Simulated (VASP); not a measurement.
Method: PBE GGA, VASP's PBE PAW potentials (set 64) (plane waves; VASP 6.6.1).

Input for VASP

INCAR:
```
SYSTEM=NbAs
PREC=Accurate; ENCUT=300; LREAL=F
LASPH=T
EDIFF=1E-6; NELM=100; ALGO=Normal
LMAXMIX=4
ISMEAR=-1; SIGMA=0.136
GGA=PE
IBRION=2; NSW=50; ISIF=2
EDIFFG=-0.03
LWAVE=F; LCHARG=F
```

### POSCAR
```
NbAs
1.0
 -1.7168040000   1.7168040000   5.8489320000
  1.7168040000  -1.7168040000   5.8489320000
  1.7168040000   1.7168040000  -5.8489320000
Nb As
2 2
Cartesian
  0.0051143591   0.0368374634   8.7620335251
  1.7145069162  -0.0161276568   5.8636830065
 -0.0300955741   0.0076741139   1.9241231600
  0.0272748651   1.6884200795   4.9040545822
```

File KPOINTS:
```
Automatic mesh
0
Gamma
10 10 10
0 0 0
```

POTCAR, in this order: Nb_sv As (PBE.64 set). Program: vasp_std.

The run wrote:

OSZICAR:
```
       N       E                     dE             d eps       ncg     rms          rms(c)
DAV:   1     0.236665327664E+03    0.23667E+03   -0.14974E+04 23856   0.108E+03
DAV:   2    -0.126140626519E+02   -0.24928E+03   -0.24488E+03 27982   0.414E+02
DAV:   3    -0.333927624446E+02   -0.20779E+02   -0.20596E+02 41494   0.874E+01
DAV:   4    -0.343251892947E+02   -0.93243E+00   -0.93021E+00 31082   0.177E+01
DAV:   5    -0.343651403023E+02   -0.39951E-01   -0.39926E-01 37286   0.359E+00    0.116E+01
DAV:   6    -0.324945163783E+02    0.18706E+01   -0.99442E+00 32418   0.196E+01    0.344E+00
DAV:   7    -0.324931254261E+02    0.13910E-02   -0.53893E-01 36632   0.453E+00    0.212E+00
DAV:   8    -0.324894122332E+02    0.37132E-02   -0.24810E-01 34942   0.334E+00    0.124E+00
DAV:   9    -0.324770640145E+02    0.12348E-01   -0.10958E-01 34280   0.200E+00    0.269E-01
DAV:  10    -0.324767740177E+02    0.29000E-03   -0.73156E-03 31958   0.595E-01    0.166E-01
DAV:  11    -0.324768612810E+02   -0.87263E-04   -0.94523E-04 30826   0.272E-01    0.371E-02
DAV:  12    -0.324768467638E+02    0.14517E-04   -0.16197E-04 36958   0.949E-02    0.160E-02
DAV:  13    -0.324768430089E+02    0.37549E-05   -0.91685E-06 28676   0.242E-02    0.516E-03
DAV:  14    -0.324768421045E+02    0.90437E-06   -0.74339E-07 20022   0.876E-03
   1 F= -.32476842E+02 E0= -.32443081E+02  d E =-.324768E+02
       N       E                     dE             d eps       ncg     rms          rms(c)
DAV:   1    -0.324768686926E+02   -0.25684E-04   -0.65602E+00 22224   0.236E+01    0.541E-01
DAV:   2    -0.325142600709E+02   -0.37391E-01   -0.42782E-01 28566   0.560E+00    0.345E-01
DAV:   3    -0.325137825140E+02    0.47756E-03   -0.27965E-02 35832   0.130E+00    0.227E-01
DAV:   4    -0.325134970212E+02    0.28549E-03   -0.18576E-03 32642   0.365E-01    0.166E-01
DAV:   5    -0.325134200792E+02    0.76942E-04   -0.77744E-04 33704   0.249E-01    0.560E-02
DAV:   6    -0.325134347078E+02   -0.14629E-04   -0.11800E-04 28500   0.794E-02    0.191E-02
DAV:   7    -0.325134350265E+02   -0.31871E-06   -0.14988E-05 35252   0.320E-02    0.850E-03
DAV:   8    -0.325134345875E+02    0.43899E-06   -0.17386E-06 19986   0.140E-02
   2 F= -.32513435E+02 E0= -.32479901E+02  d E =-.365925E-01
       N       E                     dE             d eps       ncg     rms          rms(c)
DAV:   1    -0.325133614103E+02    0.73616E-04   -0.93632E-02 22232   0.282E+00    0.582E-02
DAV:   2    -0.325138829698E+02   -0.52156E-03   -0.59391E-03 28472   0.665E-01    0.372E-02
DAV:   3    -0.325138796527E+02    0.33171E-05   -0.38655E-04 35864   0.162E-01    0.238E-02
DAV:   4    -0.325138755276E+02    0.41251E-05   -0.27153E-05 29688   0.453E-02    0.165E-02
DAV:   5    -0.325138749681E+02    0.55950E-06   -0.11230E-05 30120   0.295E-02    0.548E-03
DAV:   6    -0.325138751078E+02   -0.13972E-06   -0.17824E-06 20022   0.115E-02
   3 F= -.32513875E+02 E0= -.32480359E+02  d E =-.370330E-01
       N       E                     dE             d eps       ncg     rms          rms(c)
DAV:   1    -0.325146737720E+02   -0.79880E-03   -0.35459E-01 22272   0.565E+00    0.940E-02
DAV:   2    -0.325165734046E+02   -0.18996E-02   -0.20635E-02 27188   0.125E+00    0.521E-02
DAV:   3    -0.325166337942E+02   -0.60390E-04   -0.74330E-04 36082   0.200E-01    0.386E-02
DAV:   4    -0.325166315267E+02    0.22675E-05   -0.57628E-05 35940   0.656E-02    0.283E-02
DAV:   5    -0.325166302511E+02    0.12756E-05   -0.37944E-05 36460   0.679E-02    0.648E-03
DAV:   6    -0.325166298788E+02    0.37228E-06   -0.34182E-06 23342   0.177E-02
   4 F= -.32516630E+02 E0= -.32483113E+02  d E =-.275477E-02
       N       E                     dE             d eps       ncg     rms          rms(c)
DAV:   1    -0.325152820069E+02    0.13482E-02   -0.43866E-01 22272   0.629E+00    0.105E-01
DAV:   2    -0.325176373617E+02   -0.23554E-02   -0.25568E-02 27346   0.140E+00    0.577E-02
DAV:   3    -0.325177114348E+02   -0.74073E-04   -0.90338E-04 36036   0.221E-01    0.427E-02
DAV:   4    -0.325177089749E+02    0.24599E-05   -0.71022E-05 36332   0.724E-02    0.312E-02
DAV:   5    -0.325177074644E+02    0.15105E-05   -0.46752E-05 36232   0.748E-02    0.720E-03
DAV:   6    -0.325177070387E+02    0.42569E-06   -0.44532E-06 26320   0.196E-02
   5 F= -.32517707E+02 E0= -.32484183E+02  d E =-.383193E-02
       N       E                     dE             d eps       ncg     rms          rms(c)
DAV:   1    -0.325175590247E+02    0.14844E-03   -0.14491E-01 22496   0.351E+00    0.672E-02
DAV:   2    -0.325183275601E+02   -0.76854E-03   -0.86178E-03 27644   0.807E-01    0.403E-02
DAV:   3    -0.325183470291E+02   -0.19469E-04   -0.47403E-04 35978   0.169E-01    0.293E-02
DAV:   4    -0.325183427671E+02    0.42621E-05   -0.34260E-05 32058   0.518E-02    0.209E-02
DAV:   5    -0.325183420188E+02    0.74827E-06   -0.16486E-05 29582   0.438E-02    0.362E-03
DAV:   6    -0.325183418974E+02    0.12136E-06   -0.18188E-06 20368   0.133E-02
   6 F= -.32518342E+02 E0= -.32484842E+02  d E =-.634859E-03
```

File OUTCAR:
```
------------------------ aborting loop because EDIFF is reached ----------------------------------------
  FORCE on cell =-STRESS in cart. coord.  units (eV):
  Direction    XX          YY          ZZ          XY          YZ          ZX
  --------------------------------------------------------------------------------------
  Total        2.2581076      2.2611886      1.4797886      0.0000340     -0.0105831     -0.0076742
  in kB       52.4659108     52.5374954     34.3820897      0.0007905     -0.2458934     -0.1783062
  external PRESSURE =      46.4618320 kB  Pullay stress =       0.0000000 kB
  volume of cell :       68.96
      direct lattice vectors                 reciprocal lattice vectors
    -1.716804000  1.716804000  5.848932000     0.000000000  0.291238837  0.085485692
     1.716804000 -1.716804000  5.848932000     0.291238837  0.000000000  0.085485692
     1.716804000  1.716804000 -5.848932000     0.291238837  0.291238837  0.000000000
 POSITION                                       TOTAL-FORCE (eV/Angst)
 -----------------------------------------------------------------------------------
      0.00029      0.00063      8.76740        -0.009886     -0.007135      0.010728
      1.71710     -0.00015      5.84402        -0.001513     -0.000974     -0.007881
      1.71605      1.71689     -3.88924         0.010025      0.003656     -0.012537
      0.00017      1.71624      4.88277         0.001374      0.004453      0.009690
 -----------------------------------------------------------------------------------
    total drift:                               -0.000016      0.000082      0.000629
  FREE ENERGIE OF THE ION-ELECTRON SYSTEM (eV)
  ---------------------------------------------------
  free  energy   TOTEN  =       -32.5183418974 eV

  energy  without entropy=      -32.4513413895  energy(sigma->0) =      -32.48484164

 reached required accuracy - stopping structural energy minimisation
```
(Selected blocks of OUTCAR.)

File CONTCAR:
```
NbAs
   1.00000000000000
    -1.7168040000000000    1.7168040000000000    5.8489319999999996
     1.7168040000000000   -1.7168040000000000    5.8489319999999996
     1.7168040000000000    1.7168040000000000   -5.8489319999999996
  Nb              As
     2     2
Direct
     0.7496721832351736    0.7495712011979054    0.0002680224816880
     0.4995355968739545    0.9996664759507385    0.5000413022031968
     0.1675506023410854    0.1673064377213660    0.9998054152101487
     0.9172426175497870    0.4174558851299862    0.4998842601049621
```

At this cut-off the stress carries a Pulay error, which pulls relaxed volumes low.

The structure comes from a computed database's NbAs entry; how it stands against other phases isn't given here. In the starting cell atoms are displaced from their ideal sites. This run relaxes the ions in a fixed cell. The run is one of a series of settings (EDIFFG = -0.03, IBRION = 2, NSW = 50 against the base run), some of them coarse on purpose.
